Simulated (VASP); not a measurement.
Data:

```cif
data_Mn2Sb2
_chemical_formula_sum 'Mn2 Sb2'
_space_group_name_H-M_alt 'P 1'
_space_group_IT_number 1
_cell_length_a 4.07941
_cell_length_b 4.07941
_cell_length_c 5.59614
_cell_angle_alpha 90.000
_cell_angle_beta 90.000
_cell_angle_gamma 120.000
loop_
_space_group_symop_operation_xyz
  'x, y, z'
loop_
_atom_site_label
_atom_site_type_symbol
_atom_site_fract_x
_atom_site_fract_y
_atom_site_fract_z
_atom_site_occupancy
Mn1 Mn 0.00000 0.00000 0.50000 1
Mn2 Mn 0.00000 0.00000 0.00000 1
Sb1 Sb 0.33333 0.66667 0.25000 1
Sb2 Sb 0.66667 0.33333 0.75000 1
```
Starting moments (μB, in the order of the record's atoms Mn Mn Sb Sb): 3.2 3.2 -0.1 -0.1.

The numbers are results of PBE GGA, VASP's PBE PAW potentials (set 64) (plane waves; VASP), not measurements. Run with 480 eV cut-off, 8×8×6 Γ-centred mesh, first-order Methfessel-Paxton smearing of 0.10 eV, potentials Mn_pv Sb.

Each relaxation starts from this cell; other phases were not tried.

Question: The cell is relaxed at 1 GPa. What happens?

Answer: The volume per atom goes from 20.16 to 19.93 Å³ (-1.1 %), and the cell becomes a = b = 4.0652 Å, c = 5.5705 Å, α = β = 90.00°, γ = 120.00°, space group P6_3/mmc.

Failed runs are left out, and for metals the shear rows, which the mesh's noise covers.

The compound is MnSb in the NiAs type structure. The spin order is the one that the start imposed; others were not tried in this run.
